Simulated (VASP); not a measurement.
Method: MS2 meta-GGA, VASP's PBE PAW potentials (set 64) (plane waves; VASP).

The input files of a VASP run:

File POSCAR:
```
MgF2
1.0
  4.6200000000   0.0000000000   0.0000000000
  0.0000000000   4.6200000000   0.0000000000
  0.0000000000   0.0000000000   3.0500000000
Mg F
2 4
Cart
  0.0000000000   0.0000000000   0.0000000000
  2.3100000000   2.3100000000   1.5250000000
  1.3998600000   1.3998600000   0.0000000000
  3.7098600000   0.9101400000   1.5250000000
  0.9101400000   3.7098600000   1.5250000000
  3.2201400000   3.2201400000   0.0000000000
```

File KPOINTS:
```
Automatic mesh
0
Gamma
5 5 7
0 0 0
```

### INCAR
```
# general
SYSTEM =MgF2
PREC   =Accurate
ENCUT  =520
LREAL  =F
LASPH  =T

# electronic loop
EDIFF  =1E-6
NELM   =100
ALGO   =Normal
LMIXTAU=T

# smearing
ISMEAR =0
SIGMA  =0.05

# functional
METAGGA=MS2

# ions
IBRION =2
NSW    =60
ISIF   =3
EDIFFG =-0.02

# output
LWAVE  =F
LCHARG =F
```

POTCAR, in this order: Mg F (PBE.64 set). Program: vasp_std.

Question: Predict the energy per atom (σ→0), volume per atom, band gap (on the k-mesh).

Answer: 
```yaml
energy per atom (σ→0): -8.161 eV/atom
band gap (on the k-mesh): 7.58 eV
volume_per_atom: 10.78 Å^3/atom
```

**OSZICAR**
```
...
DAV:   2    -0.489686991849E+02    0.14011E-01   -0.68641E-02   960   0.231E+00    0.140E-01
DAV:   3    -0.489671427994E+02    0.15564E-02   -0.32971E-03  1012   0.679E-01    0.564E-02
DAV:   4    -0.489652794523E+02    0.18633E-02   -0.40025E-03   960   0.764E-01    0.608E-02
DAV:   5    -0.489679366423E+02   -0.26572E-02   -0.15442E-03   960   0.493E-01    0.165E-02
DAV:   6    -0.489679720173E+02   -0.35375E-04   -0.61639E-05  1076   0.770E-02    0.156E-03
DAV:   7    -0.489679743924E+02   -0.23751E-05   -0.25676E-06   792   0.177E-02    0.343E-03
DAV:   8    -0.489679753792E+02   -0.98682E-06   -0.11846E-06   608   0.129E-02
   2 F= -.48967975E+02 E0= -.48967975E+02  d E =-.567100E-03
```

The compound is MgF2 in the rutile structure. This run relaxes it. Symmetry was kept, so distortions that lower it aren't found.
